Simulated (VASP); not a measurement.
# Te2Os (Fm-3m) in VASP: a series of runs

Runs on Te2Os. Level: PBE. Tasks: single point, relaxation of cell and atoms.

All numbers are computed with VASP 6.6.1; they aren't measurements. Logs are shortened: lines on timing, memory, paths and dates and some standing lists are left out, and cuts for length are marked.

### 1 The undisturbed crystal

The structure is cubic, space group Fm-3m (No. 225). The conventional cell has a = 6.540 Å, b = 6.540 Å, c = 6.540 Å, α = 90.00°, β = 90.00°, γ = 90.00°. Te (site symmetry -43m) has 4 Os at 2.83 Å as nearest neighbours. Os (site symmetry m-3m) is surrounded by 8 Te at 2.83 Å.

The cell was built by a generator and needn't be a form met in nature.

### 2 Single point, PBE (species swapped into the In2Au type (Fm-3m, No. 225))

File INCAR:

```
SYSTEM = Te2Os
PREC = Accurate
ENCUT = 520
EDIFF = 1E-6
ISMEAR = 0
SIGMA = 0.1
LREAL = .False.
LASPH = .True.
NELM = 100
ALGO = Normal
ISIF = 2
LWAVE = .False.
LCHARG = .False.
GGA = PE
NBANDS = 17
```

File KPOINTS:

```
regular mesh
0
Gamma
  12 12 12
  0 0 0
```

File POSCAR:

```
Te2Os
1.0
    0.0000000000      3.2700505224      3.2700505224
    3.2700505224      0.0000000000      3.2700505224
    3.2700505224      3.2700505224      0.0000000000
Te Os
2 1
Direct
    0.2500000000      0.2500000000      0.2500000000
    0.7500000000      0.7500000000      0.7500000000
    0.0000000000      0.0000000000      0.0000000000
```

Potentials or basis: VASP PAW PBE potentials, release 64 (Te, Os).

Launch:

```console
cat potpaw_PBE.64/Te/POTCAR potpaw_PBE.64/Os/POTCAR > POTCAR
mpirun -np 1 vasp_std > vasp.out
```

OUTCAR:

```text
SYSTEM = Te2Os
   PREC = Accurate
   ENCUT = 520
   EDIFF = 1E-6
   ISMEAR = 0
   LREAL = .False.
   LASPH = .True.
   NELM = 100
   ISIF = 2
   GGA = PE

 ion  position               nearest neighbor table
   1  0.250  0.250  0.250-   3 2.83   3 2.83   3 2.83   3 2.83   2 3.27   2 3.27   2 3.27   2 3.27
                             2 3.27   2 3.27
   2  0.750  0.750  0.750-   3 2.83   3 2.83   3 2.83   3 2.83   1 3.27   1 3.27   1 3.27   1 3.27
                             1 3.27   1 3.27
   3  0.000  0.000  0.000-   2 2.83   2 2.83   2 2.83   1 2.83   2 2.83   1 2.83   1 2.83   1 2.83

  LATTYP: Found a face centered cubic cell.
 ALAT       =     6.5401010448

  Lattice vectors:

 A1 = (   0.0000000000,   3.2700505224,   3.2700505224)
 A2 = (   3.2700505224,   0.0000000000,   3.2700505224)
 A3 = (   3.2700505224,   3.2700505224,   0.0000000000)

Analysis of symmetry for initial positions (statically):
=====================================================================
 Subroutine PRICEL returns:
 Original cell was already a primitive cell.

 Routine SETGRP: Setting up the symmetry group for a
 face centered cubic supercell.

 Subroutine GETGRP returns: Found 48 space group operations
 (whereof 48 operations were pure point group operations)
 out of a pool of 48 trial point group operations.

The static configuration has the point symmetry O_h .

Analysis of symmetry for dynamics (positions and initial velocities):
=====================================================================
 Subroutine PRICEL returns:
 Original cell was already a primitive cell.

 Routine SETGRP: Setting up the symmetry group for a
 face centered cubic supercell.

 Subroutine GETGRP returns: Found 48 space group operations
 (whereof 48 operations were pure point group operations)
 out of a pool of 48 trial point group operations.

The dynamic configuration has the point symmetry O_h .

 Subroutine INISYM returns: Found 48 space group operations
 (whereof 48 operations are pure point group operations),
 and found     1 'primitive' translations

----------------------------------------------------------------------------------------

                                     Primitive cell

  volume of cell :      69.9348

  direct lattice vectors                    reciprocal lattice vectors
     0.000000000  3.270050522  3.270050522    -0.152902836  0.152902836  0.152902836
     3.270050522  0.000000000  3.270050522     0.152902836 -0.152902836  0.152902836
     3.270050522  3.270050522  0.000000000     0.152902836  0.152902836 -0.152902836

  length of vectors
     4.624549798  4.624549798  4.624549798     0.264835481  0.264835481  0.264835481

  position of ions in fractional coordinates (direct lattice)
     0.250000000  0.250000000  0.250000000
     0.750000000  0.750000000  0.750000000
     0.000000000  0.000000000  0.000000000

  ion indices of the primitive-cell ions
   primitive index   ion index
                 1           1
                 2           2
                 3           3

----------------------------------------------------------------------------------------

 KPOINTS: regular mesh

Automatic generation of k-mesh.
 Grid dimensions read from file:
 generate k-points for:   12   12   12

 Generating k-lattice:

  Cartesian coordinates                     Fractional coordinates (reciprocal lattice)
    -0.012741903  0.012741903  0.012741903     0.083333333  0.000000000  0.000000000
     0.012741903 -0.012741903  0.012741903     0.000000000  0.083333333  0.000000000
     0.012741903  0.012741903 -0.012741903     0.000000000  0.000000000  0.083333333

  Length of vectors
     0.022069623  0.022069623  0.022069623

  Shift w.r.t. Gamma in fractional coordinates (k-lattice)
     0.000000000  0.000000000  0.000000000

 Subroutine IBZKPT returns following result:
 ===========================================

 Found     72 irreducible k-points:

 Following reciprocal coordinates:
            Coordinates               Weight
  0.000000  0.000000  0.000000      1.000000
  0.083333  0.000000  0.000000      8.000000
  0.166667  0.000000  0.000000      8.000000
  0.250000  0.000000  0.000000      8.000000
  0.333333  0.000000  0.000000      8.000000
  0.416667  0.000000  0.000000      8.000000
[... 16 lines left out ...]
  0.500000  0.166667  0.000000     24.000000
 -0.416667  0.166667  0.000000     24.000000
 [... further k-points ...]
   k-points           NKPTS =     72   k-points in BZ     NKDIM =     72   number of bands    NBANDS=     17
   number of dos      NEDOS =    301   number of ions     NIONS =      3
   total plane-waves  NPLWV =  46656
   dimension x,y,z NGX =    36 NGY =   36 NGZ =   36
   dimension x,y,z NGXF=    72 NGYF=   72 NGZF=   72
   ions per type =               2   1
   NGX,Y,Z   is equivalent  to a cutoff of  12.94, 12.94, 12.94 a.u.
   NGXF,Y,Z  is equivalent  to a cutoff of  25.88, 25.88, 25.88 a.u.
 SYSTEM =  Te2Os
   PREC   = accura    normal or accurate (medium, high low for compatibility)
   ISTART =      0    job   : 0-new  1-cont  2-samecut
   ICHARG =      2    charge: 1-file 2-atom 10-const
   ISPIN  =      1    spin polarized calculation?
   LNONCOLLINEAR =      F non collinear calculations
   LSORBIT =      F    spin-orbit coupling
   LASPH  =      T    aspherical Exc in radial PAW
   ENCUT  =  520.0 eV  38.22 Ry    6.18 a.u.   8.60  8.60  8.60*2*pi/ulx,y,z
   NELM   =    100;   NELMIN=  2; NELMDL= -5     # of ELM steps
   EDIFF  = 0.1E-05   stopping-criterion for ELM
   LREAL  =      F    real-space projection
   EDIFFG = 0.1E-04   stopping-criterion for IOM
   NSW    =      0    number of steps for IOM
   IBRION =     -1    ionic relax: 0-MD 1-quasi-New 2-CG
   NFREE  =      0    steps in history (QN), initial steepest desc. (CG)
   ISIF   =      2    stress and relaxation
   ISYM   =      2    0-nonsym 1-usesym 2-fastsym
   POTIM  = 0.5000    time-step for ionic-motion
   TEBEG  =    0.0;   TEEND  =   0.0 temperature during run
   PSTRESS=    0.0 pullay stress
   NELECT =      20.0000    total number of electrons
   NUPDOWN=      -1.0000    fix difference up-down
   EMIN   =  10.00;   EMAX   =-10.00  energy-range for DOS
   EFERMI =   0.00;   METHOD = LEGACY
   ISMEAR =     0;   SIGMA  =   0.10  broadening in eV -4-tet -1-fermi 0-gaus
   EFERMI_NEDOS =   21; number of points for ismear=-14 and -15
   IALGO  =     38    algorithm
   IMIX   =      4    mixing-type and parameters
     AMIX     =   0.40;   BMIX     =  1.00
     AMIX_MAG =   1.60;   BMIX_MAG =  1.00
  volume/ion in A,a.u.               =      23.31       157.31
  Fermi-wavevector in a.u.,A,eV,Ry     =   1.078583  2.038227 15.828229  1.163342
  Thomas-Fermi vector in A             =   2.214526
   LORBIT       =      0    0 simple, 1 ext, 2 COOP (PROOUT), +10 PAW based schemes
   GGA     = PE    functional components
   LHFCALC =     F    Hartree Fock is set to
   AEXX    =    0.0000 exact exchange contribution
   IVDW    =     0    specifies the selected vdW correction
   LEPSILON=     F    determine dielectric tensor
   LRPA    =     F    only Hartree local field effects (RPA)
 non-spin polarized calculation
 Gauss-broadening in eV      SIGMA  =   0.10
  energy-cutoff  :      520.00
  volume of cell :       69.93
 maximum number of plane-waves:      1900
   NGX = 17   NGY = 17   NGZ = 17

 number of electron      20.0000000 magnetization

 Free energy of the ion-electron system (eV)
  ---------------------------------------------------
  ext. energy  EPLUGINS =         0.00000000
  ---------------------------------------------------
  free energy    TOTEN  =       -16.81530525 eV

  energy without entropy =      -16.80912541  energy(sigma->0) =      -16.81221533

 E-fermi :   8.8375     XC(G=0): -10.7877

 val. band max:        8.8333768004   @ k =  -0.3333   0.4167   0.1667
 cond. band min:       8.8582896815   @ k =  -0.3333   0.4167   0.0833
 fundamental gap:      0.0249128811
 Fermi energy:         8.8374547206

 k-point     1 :       0.0000    0.0000    0.0000
  band No.  band energies     occupation
      1      -5.8723      2.00000
      2      -0.6633      2.00000
      3       2.8829      2.00000
      4       2.8829      2.00000
      5       2.8829      2.00000
      6       6.6232      2.00000
[... 9 lines left out ...]
     16      11.4254      0.00000
     17      12.1070      0.00000

 k-point     2 :       0.0833    0.0000    0.0000
  band No.  band energies     occupation
      1      -5.8061      2.00000
      2      -0.8696      2.00000
      3       2.9268      2.00000
      4       2.9268      2.00000
      5       3.1475      2.00000
      6       6.4996      2.00000
[... 9 lines left out ...]
     16      11.7952      0.00000
     17      12.9136      0.00000

 k-point     3 :       0.1667    0.0000    0.0000
  band No.  band energies     occupation
      1      -5.6106      2.00000
      2      -1.3563      2.00000
      3       3.0528      2.00000
      4       3.0528      2.00000
      5       3.7849      2.00000
      6       6.2203      2.00000
[... 9 lines left out ...]
     16      12.4620      0.00000
     17      14.4148      0.00000

 k-point     4 :       0.2500    0.0000    0.0000
  band No.  band energies     occupation
      1      -5.2956      2.00000
      2      -1.9457      2.00000
      3       3.2427      2.00000
      4       3.2427      2.00000
      5       4.5277      2.00000
      6       5.8617      2.00000
[... 9 lines left out ...]
     16      13.2443      0.00000
     17      15.8174      0.00000
[... 343 lines left out ...]
      1      -4.5371      2.00000
      2      -2.7764      2.00000
      3       3.1885      2.00000
      4       3.3163      2.00000
      5       3.3432      2.00000
      6       5.7604      2.00000
[... 9 lines left out ...]
     16      15.6748      0.00000
     17      16.0090      0.00000

 k-point    23 :       0.5000    0.1667    0.0000
  band No.  band energies     occupation
      1      -4.0692      2.00000
      2      -3.2841      2.00000
      3       2.8476      2.00000
      4       3.3731      2.00000
      5       3.5770      2.00000
      6       5.6258      2.00000
[... 9 lines left out ...]
     16      15.8068      0.00000
     17      16.1789      0.00000

 k-point    24 :      -0.4167    0.1667    0.0000
  band No.  band energies     occupation
      1      -3.9110      2.00000
      2      -3.4582      2.00000
      3       2.6914      2.00000
      4       3.4951      2.00000
      5       3.8237      2.00000
      6       5.1256      2.00000
[... 9 lines left out ...]
     16      15.2382      0.00000
     17      16.8651      0.00000

 [... further k-points ...]
[... 5 lines left out ...]
  --------------------------------------------------------------------------------------
  -------------------------------------------------------------------------------------
  Total       -0.0565492     -0.0565492     -0.0565492     -0.0000000      0.0000000     -0.0000000
  in kB       -1.2955197     -1.2955197     -1.2955197     -0.0000000      0.0000000     -0.0000000
  external PRESSURE =      -1.2955197 kB  Pullay stress =       0.0000000 kB

 VOLUME and BASIS-vectors are now :
 -----------------------------------------------------------------------------
  energy-cutoff  :      520.00
  volume of cell :       69.93
      direct lattice vectors                 reciprocal lattice vectors
     0.000000000  3.270050522  3.270050522    -0.152902836  0.152902836  0.152902836
     3.270050522  0.000000000  3.270050522     0.152902836 -0.152902836  0.152902836
     3.270050522  3.270050522  0.000000000     0.152902836  0.152902836 -0.152902836

 POSITION                                       TOTAL-FORCE (eV/Angst)
 -----------------------------------------------------------------------------------
      1.63503      1.63503      1.63503        -0.000000     -0.000000     -0.000000
      4.90508      4.90508      4.90508         0.000000      0.000000      0.000000
      0.00000      0.00000      0.00000        -0.000000     -0.000000     -0.000000
 -----------------------------------------------------------------------------------
    total drift:                                0.000000      0.000000      0.000000

  FREE ENERGIE OF THE ION-ELECTRON SYSTEM (eV)
  ---------------------------------------------------
  free  energy   TOTEN  =       -16.8153052510 eV

  energy  without entropy=      -16.8091254078  energy(sigma->0) =      -16.81221533
```

Run time: 66 s. Hardware: 1 thread of Intel Xeon 6975P-C (Granite Rapids), shared host; peak memory 0.26 GiB.

What came out:

| Quantity | Value |
| --- | --- |
| Free energy | -16.8153 eV |
| Pressure | -0.1 GPa |
| Band gap on the k mesh | none (metal or under the smearing width) |

Levels at points of the mesh, in eV from the Fermi level:
```csv
k point,band 6,band 7,band 8,band 9,band 10,band 11,band 12,band 13,band 14,band 15
"(0.00, 0.00, 0.00)",-2.21,-2.21,-0.38,-0.38,-0.38,1.95,1.95,1.95,2.59,2.59
"(0.50, 0.00, 0.00)",-3.28,-3.28,-2.85,-2.02,-2.02,-0.15,2.00,2.00,5.15,5.82
"(0.50, 0.50, 0.00)",-3.06,-3.06,-2.57,-1.75,-0.26,2.13,2.39,3.13,3.13,6.05
```

### 3 Relaxation of cell and atoms, PBE (species swapped into the In2Au type (Fm-3m, No. 225))

File INCAR:

```
PREC = Accurate
ENCUT = 600
EDIFF = 1E-6
ISMEAR = 0
SIGMA = 0.1
LREAL = F
LASPH = T
NELM = 100
ALGO = Normal
ISIF = 3
LWAVE = F
LCHARG = F
GGA = PE
IBRION = 2
NSW = 100
EDIFFG = -0.01
```

File KPOINTS:

```
regular mesh
0
Gamma
  12 12 12
```

File POSCAR:

```
Te2Os
1.0
    0.0000000000      3.2687311098      3.2687311098
    3.2687311098      0.0000000000      3.2687311098
    3.2687311098      3.2687311098      0.0000000000
Te Os
2 1
Direct
    0.2500000000      0.2500000000      0.2500000000
    0.7500000000      0.7500000000      0.7500000000
    0.0000000000      0.0000000000      0.0000000000
```

Potentials or basis: VASP PAW PBE potentials, release 64 (Te, Os).

Launch:

```console
cat potpaw_PBE.64/Te/POTCAR potpaw_PBE.64/Os/POTCAR > POTCAR
mpirun -np 1 vasp_std > vasp.out
```

OUTCAR:

```text
PREC = Accurate
   ENCUT = 600
   EDIFF = 1E-6
   ISMEAR = 0
   LREAL = F
   LASPH = T
   NELM = 100
   ISIF = 3
   GGA = PE
   IBRION = 2
   NSW = 100
   EDIFFG = -0.01

 ion  position               nearest neighbor table
   1  0.250  0.250  0.250-   3 2.83   3 2.83   3 2.83   3 2.83   2 3.27   2 3.27   2 3.27   2 3.27
                             2 3.27   2 3.27
   2  0.750  0.750  0.750-   3 2.83   3 2.83   3 2.83   3 2.83   1 3.27   1 3.27   1 3.27   1 3.27
                             1 3.27   1 3.27
   3  0.000  0.000  0.000-   2 2.83   2 2.83   2 2.83   1 2.83   2 2.83   1 2.83   1 2.83   1 2.83

  LATTYP: Found a face centered cubic cell.
 ALAT       =     6.5374622196

  Lattice vectors:

 A1 = (   0.0000000000,   3.2687311098,   3.2687311098)
 A2 = (   3.2687311098,   0.0000000000,   3.2687311098)
 A3 = (   3.2687311098,   3.2687311098,   0.0000000000)

Analysis of symmetry for initial positions (statically):
=====================================================================
 Subroutine PRICEL returns:
 Original cell was already a primitive cell.

 Routine SETGRP: Setting up the symmetry group for a
 face centered cubic supercell.

 Subroutine GETGRP returns: Found 48 space group operations
 (whereof 48 operations were pure point group operations)
 out of a pool of 48 trial point group operations.

The static configuration has the point symmetry O_h .
[... 238 lines left out ...]
--------------------------------------- Ionic step        3  -------------------------------------------

 number of electron      19.9999999 magnetization

 Free energy of the ion-electron system (eV)
  ---------------------------------------------------
  ext. energy  EPLUGINS =         0.00000000
  ---------------------------------------------------
  free energy    TOTEN  =       -16.81575232 eV

  energy without entropy =      -16.80956680  energy(sigma->0) =      -16.81265956

 E-fermi :   8.8495     XC(G=0): -10.7912

 val. band max:        8.8453427432   @ k =  -0.3333   0.4167   0.1667
 cond. band min:       8.8701477795   @ k =  -0.3333   0.4167   0.0833
 fundamental gap:      0.0248050364
 Fermi energy:         8.8494818957

 k-point     1 :       0.0000    0.0000    0.0000
  band No.  band energies     occupation
      1      -5.8676      2.00000
      2      -0.6509      2.00000
      3       2.8887      2.00000
      4       2.8887      2.00000
      5       2.8887      2.00000
      6       6.6307      2.00000
      7       6.6307      2.00000
      8       8.4667      2.00000
      9       8.4667      2.00000
     10       8.4667      2.00000
     11      10.7967      0.00000
     12      10.7967      0.00000
     13      10.7967      0.00000
     14      11.4345      0.00000
[... 377 lines left out ...]
      1      -3.9043      2.00000
      2      -3.4506      2.00000
      3       2.6977      2.00000
      4       3.5022      2.00000
      5       3.8300      2.00000
      6       5.1333      2.00000
      7       6.0399      2.00000
      8       6.8862      2.00000
      9       7.1683      2.00000
     10       7.2303      2.00000
     11       9.1410      0.00004
     12      10.7821      0.00000
     13      10.8283      0.00000
     14      12.8141      0.00000

 [... further k-points ...]
[... 5 lines left out ...]
  --------------------------------------------------------------------------------------
  -------------------------------------------------------------------------------------
  Total        0.0019397      0.0019397      0.0019397      0.0000000      0.0000000     -0.0000000
  in kB        0.0444715      0.0444715      0.0444715      0.0000000      0.0000000     -0.0000000
  external PRESSURE =       0.0444715 kB  Pullay stress =       0.0000000 kB
[... 18 lines left out ...]
  FREE ENERGIE OF THE ION-ELECTRON SYSTEM (eV)
  ---------------------------------------------------
  free  energy   TOTEN  =       -16.8157523165 eV

  energy  without entropy=      -16.8095668042  energy(sigma->0) =      -16.81265956

 reached required accuracy - stopping structural energy minimisation
```

OSZICAR:

```text
N       E                     dE             d eps       ncg     rms          rms(c)
DAV:   1     0.116498221652E+03    0.11650E+03   -0.91003E+03  2016   0.137E+03
DAV:   2    -0.727304835666E+01   -0.12377E+03   -0.11806E+03  2366   0.298E+02
[... 28 lines left out ...]
   2 F= -.16815718E+02 E0= -.16812628E+02  d E =0.284712E-04
       N       E                     dE             d eps       ncg     rms          rms(c)
DAV:   1    -0.168158483634E+02   -0.12992E-03   -0.20858E-03  2136   0.301E-01    0.816E-02
DAV:   2    -0.168157908976E+02    0.57466E-04   -0.57249E-04  2750   0.188E-01    0.340E-02
DAV:   3    -0.168157574619E+02    0.33436E-04   -0.12697E-04  2534   0.926E-02    0.288E-02
DAV:   4    -0.168157521614E+02    0.53005E-05   -0.27067E-05  2154   0.329E-02    0.165E-02
DAV:   5    -0.168157523165E+02   -0.15508E-06   -0.92328E-07  1032   0.100E-02
   3 F= -.16815752E+02 E0= -.16812660E+02  d E =-.629368E-05
```

Run time: 2 min. Hardware: 1 thread of Intel Xeon 6975P-C (Granite Rapids), shared host; peak memory 0.31 GiB.

Results:

| Item | Value |
| --- | --- |
| Free energy | -16.8158 eV |
| Relaxed volume | 23.29 Å³/atom |
| Relaxed cell | a = 4.623 Å, b = 4.623 Å, c = 4.623 Å, α = 60.00°, β = 60.00°, γ = 60.00° |
| Space group after relaxing (to 0.05 Å) | Fm-3m (No. 225) |
| Energy gained by relaxing | 0.0 meV/atom |
| Ionic steps | 3 |
| Pressure after relaxing | 0.0 GPa |
| Band gap on the k mesh | none (metal or under the smearing width) |

Final structure:
```
Te Os
1.0
     0.00000    3.26922    3.26922
     3.26922    0.00000    3.26922
     3.26922    3.26922    0.00000
Te Os
2 1
Direct
  0.25000 0.25000 0.25000
  0.75000 0.75000 0.75000
  0.00000 0.00000 0.00000
```

The run has no spin-orbit coupling, so splittings on Os, Te are missing.
